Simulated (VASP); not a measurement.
# Ti12H (a cell with a defect) in VASP: molecular dynamics with PBE+D3(BJ)

Aim: the molecular dynamics of Ti12H (a cell with a defect) with PBE+D3(BJ).

Program: VASP 6.6.1. These are calculated values, not measurements. Logs are shortened: lines on timing, memory, paths and dates and some standing lists are left out, and cuts for length are marked.

**1. The cell of the first run**

The cell holds a defect, 13 atoms: a = 5.900 Å, b = 8.850 Å, c = 4.685 Å, α = 90.00°, β = 90.00°, γ = 120.00°.

**2. Molecular dynamics, PBE+D3(BJ)**

Input file INCAR:

```
SYSTEM = Ti12H
ALGO = Normal
EDIFF = 1E-5
ENCUT = 520
GGA = PE
IBRION = 0
ISIF = 2
ISMEAR = -1
ISYM = 0
IVDW = 12
KPAR = 2
LANGEVIN_GAMMA = 20 20
LASPH = .TRUE.
LCHARG = .TRUE.
LREAL = .FALSE.
LWAVE = .FALSE.
MDALGO = 3
NBANDS = 84
NCORE = 2
NELM = 80
NELMIN = 4
NSW = 40
POTIM = 0.5
PREC = Accurate
RANDOM_SEED = 318962 0 0
SIGMA = 0.05
TEBEG = 600.0
TEEND = 600.0
```

Input file KPOINTS:

```
k-points
0
G
  2 2 2
  0 0 0
```

Input file POSCAR:

```
Ti12H
1.0
    5.9000000000      0.0000000000      0.0000000000
   -4.4250000000      7.6643250000      0.0000000000
    0.0000000000      0.0000000000      4.6846000000
Ti H
12 1
Direct
    0.0032178100      0.0011415400      0.0011948300
    0.1650867900      0.2238214400      0.4967835400
   -0.0003478200      0.3312954500      0.0003742000
    0.1630940200      0.5532031200      0.5008520600
   -0.0066788500      0.6626213600      0.0010008300
    0.1637030600      0.8937261200      0.4994601500
    0.5056358200      0.0035034100     -0.0033510800
    0.6697735800      0.2262701400      0.4968827900
    0.5037325100      0.3333330900     -0.0000794800
    0.6665694000      0.5564920100      0.4973766000
    0.5060653500      0.6632914500     -0.0002233800
    0.6732279800      0.8941057300      0.4989111000
    0.3374193600      0.7805392400      0.7476268400
```

Potentials or basis: VASP PAW PBE potentials, release 64 (Ti_sv, H).

The run is started by

```sh
> cat potpaw_PBE.64/Ti_sv/POTCAR potpaw_PBE.64/H/POTCAR > POTCAR
> mpirun -np 4 vasp_std > vasp.out
```

OUTCAR:

```text
SYSTEM = Ti12H
   EDIFF = 1E-5
   ENCUT = 520
   GGA = PE
   IBRION = 0
   ISIF = 2
   ISMEAR = -1
   ISYM = 0
   IVDW = 12
   LASPH = .TRUE.
   LREAL = .FALSE.
   NELM = 80
   NELMIN = 4
   NSW = 40
   POTIM = 0.5
   PREC = Accurate
   TEBEG = 600.0
 IVDW          = 12

 ion  position               nearest neighbor table
   1  0.003  0.001  0.001-   6 2.85   6 2.87  12 2.88   2 2.88  12 2.89   2 2.92
   2  0.165  0.224  0.497-   3 2.86   1 2.88   3 2.89   9 2.90  12 2.91   1 2.92   6 2.92
   3  1.000  0.331  0.000-   2 2.86   8 2.87   2 2.89   4 2.89   4 2.90   8 2.90   7 2.91
   4  0.163  0.553  0.501-   3 2.89   3 2.90   5 2.90   5 2.90   8 2.90
   5  0.993  0.663  0.001-  10 2.86  11 2.88  10 2.89   4 2.90   4 2.90   9 2.90
   6  0.164  0.894  0.499-   1 2.85   1 2.87  12 2.90   7 2.91   2 2.92
   7  0.506  0.004  0.997-  12 2.88   8 2.90   8 2.90  12 2.90   3 2.91   6 2.91
   8  0.670  0.226  0.497-   9 2.86   3 2.87   9 2.89   7 2.90   3 2.90   7 2.90   4 2.90
   9  0.504  0.333  1.000-   8 2.86   8 2.89  10 2.89   2 2.90   5 2.90  10 2.91  11 2.91
  10  0.667  0.556  0.497-  11 2.85   5 2.86  11 2.87   5 2.89   9 2.89   9 2.91
  11  0.506  0.663  1.000-  10 2.85  10 2.87   5 2.88   9 2.91
  12  0.673  0.894  0.499-   1 2.88   7 2.88   1 2.89   6 2.90   7 2.90   2 2.91
  13  0.337  0.781  0.748-

IMPORTANT INFORMATION: All symmetrisations will be switched off!
NOSYMM: (Re-)initialisation of all symmetry stuff for point group C_1.

----------------------------------------------------------------------------------------

                                     Primitive cell

  volume of cell :     211.8354

  direct lattice vectors                    reciprocal lattice vectors
     5.900000000  0.000000000  0.000000000     0.169491525  0.097855976  0.000000000
    -4.425000000  7.664325000  0.000000000     0.000000000  0.130474634  0.000000000
     0.000000000  0.000000000  4.684600000     0.000000000  0.000000000  0.213465397

  length of vectors
     5.900000000  8.850000153  4.684600000     0.195711955  0.130474634  0.213465397

  position of ions in fractional coordinates (direct lattice)
     0.003217810  0.001141540  0.001194830
     0.165086790  0.223821440  0.496783540
     0.999652180  0.331295450  0.000374200
     0.163094020  0.553203120  0.500852060
     0.993321150  0.662621360  0.001000830
     0.163703060  0.893726120  0.499460150
     0.505635820  0.003503410  0.996648920
     0.669773580  0.226270140  0.496882790
     0.503732510  0.333333090  0.999920520
     0.666569400  0.556492010  0.497376600
     0.506065350  0.663291450  0.999776620
     0.673227980  0.894105730  0.498911100
     0.337419360  0.780539240  0.747626840

  ion indices of the primitive-cell ions
   primitive index   ion index
                 1           1
                 2           2
[... 66 lines left out ...]
   EDIFF  = 0.1E-04   stopping-criterion for ELM
   LREAL  =      F    real-space projection
   EDIFFG = 0.1E-03   stopping-criterion for IOM
   NSW    =     40    number of steps for IOM
   IBRION =      0    ionic relax: 0-MD 1-quasi-New 2-CG
   NFREE  =      0    steps in history (QN), initial steepest desc. (CG)
   ISIF   =      2    stress and relaxation
   ISYM   =      0    0-nonsym 1-usesym 2-fastsym
   POTIM  = 0.5000    time-step for ionic-motion
   TEBEG  =  600.0;   TEEND  = 600.0 temperature during run
   PSTRESS=    0.0 pullay stress
   NELECT =     145.0000    total number of electrons
   NUPDOWN=      -1.0000    fix difference up-down
   EMIN   =  10.00;   EMAX   =-10.00  energy-range for DOS
   EFERMI =   0.00;   METHOD = LEGACY
   ISMEAR =    -1;   SIGMA  =   0.05  broadening in eV -4-tet -1-fermi 0-gaus
   EFERMI_NEDOS =   21; number of points for ismear=-14 and -15
   IALGO  =     38    algorithm
   IMIX   =      4    mixing-type and parameters
     AMIX     =   0.40;   BMIX     =  1.00
     AMIX_MAG =   1.60;   BMIX_MAG =  1.00
  volume/ion in A,a.u.               =      16.30       109.96
  Fermi-wavevector in a.u.,A,eV,Ry     =   1.442773  2.726446 28.321806  2.081594
  Thomas-Fermi vector in A             =   2.561256
   LORBIT       =      0    0 simple, 1 ext, 2 COOP (PROOUT), +10 PAW based schemes
   GGA     = PE    functional components
   LHFCALC =     F    Hartree Fock is set to
   AEXX    =    0.0000 exact exchange contribution
   IVDW    =    12    specifies the selected vdW correction
   LEPSILON=     F    determine dielectric tensor
   LRPA    =     F    only Hartree local field effects (RPA)
 molecular dynamics for ions
 non-spin polarized calculation
  energy-cutoff  :      520.00
  volume of cell :      211.84
 maximum number of plane-waves:      5724
 NGX is ok and might be reduce to    48
   NGX = 21   NGY = 33   NGZ = 17

--------------------------------------- Ionic step        1  -------------------------------------------

 number of electron     144.9999994 magnetization

 Free energy of the ion-electron system (eV)
  ---------------------------------------------------
  ext. energy  EPLUGINS =         0.00000000
  ---------------------------------------------------
  free energy    TOTEN  =       -97.60609805 eV

  energy without entropy =      -97.51106477  energy(sigma->0) =      -97.55858141

------------------------ aborting loop because EDIFF is reached ----------------------------------------

 Edisp (eV)   -7.28489

 E8    (eV) :    -3.4268
[... 164 lines left out ...]
  ENERGY OF THE ELECTRON-ION-THERMOSTAT SYSTEM (eV)
  ---------------------------------------------------
% ion-electron   TOTEN  =      -104.882824  see above
  kinetic energy EKIN   =         1.026488
  kin. lattice  EKIN_LAT=         0.000000  (temperature  610.86 K)
  nose potential ES     =         0.000000
  nose kinetic   EPS    =         0.000000
  ---------------------------------------------------
  total energy   ETOTAL =      -103.856337 eV

[... ionic steps 4 to 37 ...]

--------------------------------------- Ionic step       38  -------------------------------------------

 number of electron     144.9999999 magnetization

------------------------ aborting loop because EDIFF is reached ----------------------------------------
[... 117 lines left out ...]
--------------------------------------- Ionic step       40  -------------------------------------------

 number of electron     145.0000000 magnetization

 Free energy of the ion-electron system (eV)
  ---------------------------------------------------
  ext. energy  EPLUGINS =         0.00000000
  ---------------------------------------------------
  free energy    TOTEN  =       -97.30694457 eV

  energy without entropy =      -97.20200971  energy(sigma->0) =      -97.25447714

 E-fermi :   8.1572     XC(G=0): -11.4687

 val. band max:        8.1496378777   @ k =   0.0000   0.5000   0.5000
 cond. band min:       8.1918658261   @ k =   0.0000   0.0000   0.5000
 fundamental gap:      0.0422279484
 Fermi energy:         8.1572165884

 k-point     1 :       0.0000    0.0000    0.0000
  band No.  band energies     occupation
      1     -48.6343      2.00000
      2     -48.5751      2.00000
      3     -48.5631      2.00000
      4     -48.5367      2.00000
      5     -48.5281      2.00000
      6     -48.5125      2.00000
[... 735 lines left out ...]
  ENERGY OF THE ELECTRON-ION-THERMOSTAT SYSTEM (eV)
  ---------------------------------------------------
% ion-electron   TOTEN  =      -104.591889  see above
  kinetic energy EKIN   =         0.582239
  kin. lattice  EKIN_LAT=         0.000000  (temperature  346.49 K)
  nose potential ES     =         0.000000
  nose kinetic   EPS    =         0.000000
  ---------------------------------------------------
  total energy   ETOTAL =      -104.009650 eV
```

OSZICAR:

```text
N       E                     dE             d eps       ncg     rms          rms(c)
DAV:   1     0.215607455693E+04    0.21561E+04   -0.71767E+04  1344   0.215E+03
[... 290 lines left out ...]
       N       E                     dE             d eps       ncg     rms          rms(c)
DAV:   1    -0.973062548852E+02    0.13505E-01   -0.10119E-02  1744   0.246E+00    0.659E-02
DAV:   2    -0.973069648477E+02   -0.70996E-03   -0.87952E-03  1364   0.591E-01    0.657E-02
DAV:   3    -0.973069734156E+02   -0.85679E-05   -0.10012E-03  1912   0.317E-01    0.427E-02
DAV:   4    -0.973069471468E+02    0.26269E-04   -0.20404E-04  1844   0.119E-01    0.218E-02
DAV:   5    -0.973069445707E+02    0.25761E-05   -0.61662E-05  1336   0.683E-02
     40 T=   346. E= -.10400965E+03 F= -.10459189E+03 E0= -.10453942E+03  EK= 0.58224E+00 SP= 0.00E+00 SK= 0.00E+00
```

It took 25 min on 4 MPI ranks of Intel Xeon Platinum 8259CL at 2.50GHz (Skylake/Cascade Lake), shared host; peak memory 0.33 GiB.

Results:

```
Dispersion energy per atom : -0.560 eV
```

Step by step:
```tsv
step	potential energy change (eV)	largest force (eV/Å)	pressure (GPa)	volume (Å³)	temperature (K)
1	0.0000	0.0810	-6.81	211.84	588
2	0.0027	0.1256	-6.69	211.84	584
3	0.0082	0.2047	-6.68	211.84	611
4	0.0162	0.2873	-6.66	211.84	624
5	0.0264	0.3699	-6.64	211.84	618
6	0.0377	0.4475	-6.62	211.84	592
7	0.0498	0.5181	-6.59	211.84	538
8	0.0621	0.5836	-6.56	211.84	496
9	0.0764	0.6560	-6.54	211.84	477
10	0.0912	0.7253	-6.50	211.84	467
11	0.1070	0.7953	-6.47	211.84	450
12	0.1234	0.8630	-6.44	211.84	454
13	0.1385	0.9173	-6.41	211.84	468
14	0.1538	0.9677	-6.38	211.84	447
15	0.1669	1.0023	-6.35	211.84	432
16	0.1776	1.0229	-6.33	211.84	446
17	0.1842	1.0202	-6.32	211.84	456
18	0.1860	0.9876	-6.32	211.84	444
19	0.1874	0.9534	-6.32	211.84	428
20	0.1875	0.9102	-6.32	211.84	431
21	0.1863	0.8700	-6.32	211.84	434
22	0.1836	0.8201	-6.33	211.84	444
23	0.1794	0.7525	-6.35	211.84	460
24	0.1757	0.6897	-6.37	211.84	452
25	0.1753	0.6371	-6.38	211.84	447
26	0.1734	0.6547	-6.39	211.84	459
27	0.1749	0.6784	-6.40	211.84	475
28	0.1780	0.7012	-6.40	211.84	473
29	0.1822	0.7236	-6.40	211.84	460
30	0.1883	0.7443	-6.41	211.84	458
31	0.1960	0.7642	-6.40	211.84	459
32	0.2045	0.7800	-6.39	211.84	460
33	0.2147	0.7959	-6.38	211.84	450
34	0.2255	0.8106	-6.37	211.84	453
35	0.2369	0.8239	-6.36	211.84	439
36	0.2488	0.8359	-6.34	211.84	425
37	0.2611	0.8455	-6.32	211.84	431
38	0.2738	0.8505	-6.30	211.84	407
39	0.2863	0.8560	-6.29	211.84	368
40	0.2991	0.8571	-6.27	211.84	346
```

Caveat: the k points lie up to 0.67 Å⁻¹ apart.
